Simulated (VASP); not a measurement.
These are PBE GGA, VASP's PBE PAW potentials (set 64) (plane waves; VASP) values and carry that method's errors.

VASP ran on this input.

### INCAR
```
# general
SYSTEM  = GeSe
PREC    = Accurate
ENCUT   = 400   # plane-wave cut-off (eV)
LREAL   = .FALSE.   # projection in real space or not
LASPH   = .TRUE.
ICHARG  = 11

# electronic loop
EDIFF   = 1E-6   # SCF stop (eV)
NELM    = 100   # most electronic steps
ALGO    = Normal   # blocked Davidson
LMAXMIX = 4

# smearing
ISMEAR  = 0
SIGMA   = 0.05   # width (eV)

# functional
GGA     = PE   # PBE

# output
LWAVE   = .FALSE.
LCHARG  = .FALSE.
```

File POSCAR:
```
GeSe
1
   11.2767185662     0.0000000000     0.0000000000
    0.0000000000     3.9050367503     0.0000000000
    0.0000000000     0.0000000000     4.4624119886
Ge Se
4 4
Direct
  0.1295142521   0.2500000000   0.1167763940
  0.3704857479   0.7500000000   0.6167763940
  0.8704857479   0.7500000000   0.8832236060
  0.6295142521   0.2500000000   0.3832236060
  0.8536660326   0.2500000000   0.4968955828
  0.6463339674   0.7500000000   0.9968955828
  0.1463339674   0.7500000000   0.5031044172
  0.3536660326   0.2500000000   0.0031044172
```

### KPOINTS
```
k-points along high-symmetry lines
7
Line-mode
Reciprocal
  0.000000   0.000000   0.000000 ! GAMMA
  0.500000   0.000000   0.000000 ! X

  0.500000   0.000000   0.000000 ! X
  0.500000   0.500000   0.000000 ! S

  0.500000   0.500000   0.000000 ! S
  0.000000   0.500000   0.000000 ! Y

  0.000000   0.500000   0.000000 ! Y
  0.000000   0.000000   0.000000 ! GAMMA

  0.000000   0.000000   0.000000 ! GAMMA
  0.000000   0.000000   0.500000 ! Z

  0.000000   0.000000   0.500000 ! Z
  0.500000   0.000000   0.500000 ! U

  0.500000   0.000000   0.500000 ! U
  0.500000   0.500000   0.500000 ! R

  0.500000   0.500000   0.500000 ! R
  0.000000   0.500000   0.500000 ! T

  0.000000   0.500000   0.500000 ! T
  0.000000   0.000000   0.500000 ! Z

  0.500000   0.000000   0.000000 ! X
  0.500000   0.000000   0.500000 ! U

  0.000000   0.500000   0.000000 ! Y
  0.000000   0.500000   0.500000 ! T

  0.500000   0.500000   0.000000 ! S
  0.500000   0.500000   0.500000 ! R
```

POTCAR, in this order: Ge_d Se (PBE.64 set). Program: vasp_std. Read from the step before: CHGCAR.

The run wrote:

OUTCAR:
```
 ion  position               nearest neighbor table
   1  0.130  0.250  0.117-   8 2.58   7 2.61   7 2.61
   2  0.370  0.750  0.617-   7 2.58   8 2.61   8 2.61
   3  0.870  0.750  0.883-   6 2.58   5 2.61   5 2.61
   4  0.630  0.250  0.383-   5 2.58   6 2.61   6 2.61
   5  0.854  0.250  0.497-   4 2.58   3 2.61   3 2.61
   6  0.646  0.750  0.997-   3 2.58   4 2.61   4 2.61
   7  0.146  0.750  0.503-   2 2.58   1 2.61   1 2.61
   8  0.354  0.250  0.003-   1 2.58   2 2.61   2 2.61
  LATTYP: Found a simple orthorhombic cell.
 ALAT       =     3.9050367503
 B/A-ratio  =     1.1427323925
 C/A-ratio  =     2.8877368607
 Subroutine PRICEL returns:
 Original cell was already a primitive cell.
 Subroutine GETGRP returns: Found  8 space group operations
The static configuration has the point symmetry S_2 .
 The point group associated with its full space group is D_2h.
The dynamic configuration has the point symmetry S_2 .
 Subroutine INISYM returns: Found  8 space group operations
   k-points           NKPTS =     84   k-points in BZ     NKDIM =     84   number of bands    NBANDS=     48
   number of dos      NEDOS =    301   number of ions     NIONS =      8
   total plane-waves  NPLWV =  67200
   dimension x,y,z NGX =    80 NGY =   28 NGZ =   30
   dimension x,y,z NGXF=   160 NGYF=   56 NGZF=   60
...
```

OSZICAR:
```
       N       E                     dE             d eps       ncg     rms          rms(c)
DAV:   1     0.830768358307E+03    0.83077E+03   -0.32252E+04 10208   0.303E+03
DAV:   2     0.124300525899E+03   -0.70647E+03   -0.68025E+03  8088   0.873E+02
DAV:   3    -0.220756518517E+02   -0.14638E+03   -0.14006E+03  9424   0.209E+02
DAV:   4    -0.329778012912E+02   -0.10902E+02   -0.10784E+02  9720   0.648E+01
DAV:   5    -0.332743097981E+02   -0.29651E+00   -0.29592E+00  9360   0.113E+01
DAV:   6    -0.332843425155E+02   -0.10033E-01   -0.10029E-01 10112   0.179E+00
DAV:   7    -0.332846340845E+02   -0.29157E-03   -0.29155E-03  9336   0.305E-01
DAV:   8    -0.332846492092E+02   -0.15125E-04   -0.15125E-04 11352   0.646E-02
DAV:   9    -0.332846494922E+02   -0.28308E-06   -0.28309E-06  6504   0.714E-03
   1 F= -.33284649E+02 E0= -.33284649E+02  d E =-.238946E-18
```

OUTCAR:
```
 val. band max:        3.7110633676   @ k =   0.0000   0.0000   0.3333

 cond. band min:       4.5120145636   @ k =   0.0000   0.0000   0.0833



 k-point     1 :       0.0000    0.0000    0.0000
  band No.  band energies     occupation
      1     -20.8079      2.00000
      2     -20.8069      2.00000
      3     -20.8063      2.00000
      4     -20.8057      2.00000
      5     -20.8047      2.00000
      6     -20.8041      2.00000
      7     -20.8037      2.00000
      8     -20.8032      2.00000
      9     -20.7803      2.00000
     10     -20.7800      2.00000
     11     -20.7744      2.00000
     12     -20.7742      2.00000
     13     -20.7703      2.00000
     14     -20.7674      2.00000
     15     -20.7643      2.00000
     16     -20.7616      2.00000
     17     -20.7582      2.00000
     18     -20.7579      2.00000
     19     -20.7551      2.00000
     20     -20.7548      2.00000
     21     -10.4680      2.00000
     22     -10.1848      2.00000
     23      -9.1773      2.00000
     24      -8.7398      2.00000
     25      -4.1366      2.00000
     26      -3.6903      2.00000
     27      -2.0015      2.00000
     28      -1.8737      2.00000
     29      -1.3690      2.00000
     30       0.1515      2.00000
     31       0.3370      2.00000
     32       0.3699      2.00000
     33       0.5222      2.00000
     34       0.8642      2.00000
     35       1.7700      2.00000
     36       1.9376      2.00000
     37       2.2904      2.00000
     38       2.5823      2.00000
     39       2.9810      2.00000
     40       3.5271      2.00000
     41       4.5168      0.00000
     42       6.3388      0.00000
     43       6.3952      0.00000
     44       6.4204      0.00000
     45       6.7670      0.00000
     46       6.9602      0.00000
     47       7.3275      0.00000
     48       7.7840      0.00000

 k-point     2 :       0.0833    0.0000    0.0000
  band No.  band energies     occupation
      1     -20.8079      2.00000
...
```

The density is held fixed in this step, so its total energy and stress have no physical meaning. Without a dispersion term in the relaxation, distances and binding between the weakly bound layers, chains or molecules are unreliable, and so is what depends on them.

The structure was generated: GeSe was put into the GeS type (Pnma), which need not be its known phase. It was relaxed first.
